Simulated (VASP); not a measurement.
All values below come from LDA (Ceperley-Alder, Perdew-Zunger), VASP's LDA PAW potentials (set 64) (plane waves; VASP 6.6.1).

VASP input:

**INCAR**
```
! general
SYSTEM  = HgTe
PREC    = Accurate
ENCUT   = 500
LREAL   = .False.
LASPH   = .True.

! electronic loop
EDIFF   = 1E-6
NELM    = 100
ALGO    = Normal
LMAXMIX = 6

! smearing
ISMEAR  = 1
SIGMA   = 0.1

! ions
IBRION  = 2
NSW     = 40
ISIF    = 3
EDIFFG  = -0.02
PSTRESS = 50

! output
LWAVE   = .False.
LCHARG  = .False.
```

### KPOINTS
```
Automatic mesh
0
gamma
10 10 10
0 0 0
```

**POSCAR**
```
HgTe
1
    0.0000000000     3.2241344810     3.2241344810
    3.2241344810     0.0000000000     3.2241344810
    3.2241344810     3.2241344810     0.0000000000
Hg Te
1 1
Direct
  0.0000000000   0.0000000000   0.0000000000
  0.2500000000   0.2500000000   0.2500000000
```

POTCAR, in this order: Hg Te (LDA.64 set). Program: vasp_std.

The resulting files:

### OSZICAR
```
       N       E                     dE             d eps       ncg     rms          rms(c)
DAV:   1     0.104938025814E+03    0.10494E+03   -0.80209E+03  1222   0.116E+03
DAV:   2    -0.789465995391E+00   -0.10573E+03   -0.10091E+03  1322   0.265E+02
DAV:   3    -0.522388570304E+01   -0.44344E+01   -0.44001E+01  1532   0.560E+01
DAV:   4    -0.526794444979E+01   -0.44059E-01   -0.44049E-01  1687   0.518E+00
DAV:   5    -0.526814018167E+01   -0.19573E-03   -0.19573E-03  1520   0.291E-01    0.809E+00
DAV:   6    -0.505503246994E+01    0.21311E+00   -0.50745E-01  1397   0.108E+01    0.635E+00
DAV:   7    -0.504131596989E+01    0.13717E-01   -0.10737E-01  1357   0.264E+00    0.221E+00
DAV:   8    -0.503856917890E+01    0.27468E-02   -0.11873E-02  1262   0.151E+00    0.600E-01
DAV:   9    -0.503821517803E+01    0.35400E-03   -0.82806E-04  1402   0.351E-01    0.145E-01
DAV:  10    -0.503820695355E+01    0.82245E-05   -0.71947E-05  1410   0.885E-02    0.567E-02
DAV:  11    -0.503820869087E+01   -0.17373E-05   -0.20189E-05  1372   0.489E-02    0.313E-02
DAV:  12    -0.503820749560E+01    0.11953E-05   -0.35417E-06  1252   0.202E-02    0.142E-02
DAV:  13    -0.503820750987E+01   -0.14272E-07   -0.22821E-07   641   0.338E-03
   1 F= -.29463656E+01 E0= -.29464436E+01  d E =-.294637E+01
       N       E                     dE             d eps       ncg     rms          rms(c)
DAV:   1    -0.920932727290E+01   -0.41711E+01   -0.80142E+01  1382   0.111E+02    0.143E+01
DAV:   2    -0.501561580215E+01    0.41937E+01   -0.14067E+01  1352   0.571E+01    0.344E+00
DAV:   3    -0.480475034748E+01    0.21087E+00   -0.94378E-01  1252   0.824E+00    0.237E+00
DAV:   4    -0.476046060955E+01    0.44290E-01   -0.76831E-02  1377   0.166E+00    0.106E+00
DAV:   5    -0.475531912982E+01    0.51415E-02   -0.85139E-03  1629   0.936E-01    0.659E-01
DAV:   6    -0.475511779866E+01    0.20133E-03   -0.17994E-03  1282   0.417E-01    0.195E-01
DAV:   7    -0.475516890875E+01   -0.51110E-04   -0.21217E-04  1536   0.160E-01    0.595E-02
DAV:   8    -0.475516945230E+01   -0.54355E-06   -0.11506E-05  1317   0.312E-02    0.171E-02
DAV:   9    -0.475517039898E+01   -0.94669E-06   -0.18457E-06   881   0.152E-02
   2 F= -.29661799E+01 E0= -.29661898E+01  d E =-.198143E-01
       N       E                     dE             d eps       ncg     rms          rms(c)
DAV:   1    -0.577170799011E+01   -0.10165E+01   -0.16606E+01  1332   0.547E+01    0.852E+00
DAV:   2    -0.505863655413E+01    0.71307E+00   -0.17623E+00  1292   0.212E+01    0.324E+00
DAV:   3    -0.498113194569E+01    0.77505E-01   -0.18262E-01  1317   0.476E+00    0.301E+00
DAV:   4    -0.496360153371E+01    0.17530E-01   -0.24804E-02  1312   0.113E+00    0.681E-01
DAV:   5    -0.496191819853E+01    0.16833E-02   -0.35488E-03  1373   0.780E-01    0.366E-01
DAV:   6    -0.496188486298E+01    0.33336E-04   -0.49205E-04  1232   0.194E-01    0.199E-01
DAV:   7    -0.496180438369E+01    0.80479E-04   -0.19468E-04  1492   0.211E-01    0.245E-02
DAV:   8    -0.496180807318E+01   -0.36895E-05   -0.36681E-05  1232   0.524E-02    0.230E-02
DAV:   9    -0.496180805834E+01    0.14835E-07   -0.16580E-06   881   0.153E-02
   3 F= -.30397989E+01 E0= -.30398568E+01  d E =-.934333E-01
```

### OUTCAR
```
------------------------ aborting loop because EDIFF is reached ----------------------------------------
  FORCE on cell =-STRESS in cart. coord.  units (eV):
  Direction    XX          YY          ZZ          XY          YZ          ZX
  --------------------------------------------------------------------------------------
  Total        1.8970921      1.8970921      1.8970921     -0.0000000     -0.0000000      0.0000000
  in kB       49.3517972     49.3517972     49.3517972     -0.0000000     -0.0000000      0.0000000
  external PRESSURE =      -0.6482028 kB  Pullay stress =      50.0000000 kB
  volume of cell :       61.59
      direct lattice vectors                 reciprocal lattice vectors
     0.000000000  3.134406679  3.134406679    -0.159519823  0.159519823  0.159519823
     3.134406679  0.000000000  3.134406679     0.159519823 -0.159519823  0.159519823
     3.134406679  3.134406679  0.000000000     0.159519823  0.159519823 -0.159519823
 POSITION                                       TOTAL-FORCE (eV/Angst)
 -----------------------------------------------------------------------------------
      0.00000      0.00000      0.00000         0.000000      0.000000      0.000000
      1.56720      1.56720      1.56720        -0.000000     -0.000000     -0.000000
 -----------------------------------------------------------------------------------
    total drift:                               -0.000000     -0.000000     -0.000000
  FREE ENERGIE OF THE ION-ELECTRON SYSTEM (eV)
  ---------------------------------------------------
  free  energy   TOTEN  =        -4.9618080583 eV

  energy  without entropy=       -4.9619817822  energy(sigma->0) =       -4.96186597
  enthalpy is  TOTEN    =        -3.0397989132 eV   P V=        1.9220091452

 reached required accuracy - stopping structural energy minimisation
```
(Selected blocks of OUTCAR.)

### CONTCAR
```
HgTe
   1.00000000000000
     0.0000000000000000    3.1344066788483631    3.1344066788483635
     3.1344066788483631    0.0000000000000000    3.1344066788483635
     3.1344066788483631    3.1344066788483631    0.0000000000000000
  Hg              Te
     1     1
Direct
     0.0000000000000000    0.0000000000000000    0.0000000000000000
     0.2500000000000000    0.2500000000000000    0.2500000000000000
```

OUTCAR:
```
 val. band max:        3.8072827718   @ k =   0.1000   0.0000   0.0000

 cond. band min:       3.9526461051   @ k =   0.0000   0.0000   0.0000


 Fermi energy:         3.9455179128

 k-point     1 :       0.0000    0.0000    0.0000
  band No.  band energies     occupation
      1      -8.8070      2.00000
      2      -4.0154      2.00000
      3      -4.0154      2.00000
      4      -4.0154      2.00000
      5      -3.3635      2.00000
      6      -3.3635      2.00000
      7       3.3178      2.00000
      8       3.9526      0.87969
      9       3.9526      0.87969
     10       3.9526      0.87969
     11       7.9290      0.00000
     12       7.9290      0.00000
     13       7.9290      0.00000

 k-point     2 :       0.1000    0.0000    0.0000
  band No.  band energies     occupation
      1      -8.7469      2.00000
      2      -4.0011      2.00000
      3      -3.9983      2.00000
      4      -3.9983      2.00000
      5      -3.3659      2.00000
      6      -3.3659      2.00000
      7       2.3523      2.00000
      8       3.8073      2.06480
      9       3.8073      2.06480
     10       4.5397     -0.00000
     11       7.8424      0.00000
     12       8.1106      0.00000
     13       8.1106      0.00000

 k-point     3 :       0.2000    0.0000    0.0000
  band No.  band energies     occupation
      1      -8.5836      2.00000
      2      -3.9553      2.00000
      3      -3.9553      2.00000
      4      -3.9344      2.00000
      5      -3.3684      2.00000
      6      -3.3684      2.00000
      7       0.9801      2.00000
      8       3.4714      2.00000
      9       3.4714      2.00000
     10       4.7952     -0.00000
     11       8.2995      0.00000
     12       8.4870      0.00000
     13       8.4870      0.00000

 k-point     4 :       0.3000    0.0000    0.0000
  band No.  band energies     occupation
      1      -8.3691      2.00000
      2      -3.9081      2.00000
      3      -3.9081      2.00000
...
```

Energy and stress use the plane-wave basis of the starting cell. Unless said otherwise, spin-orbit coupling is left out, though it shifts the bands of the heavy elements here.

The compound is HgTe in the zinc blende structure. This run relaxes it under an external pressure of 5 GPa, where real HgTe has already left this structure for denser phases, so the cell is hypothetical. The band edges printed in OUTCAR don't mark a gap: three degenerate bands at Γ are partly filled, so the system is gapless, and the spacing between the two values comes from the k-mesh. Symmetry was kept, so distortions that lower it aren't found.
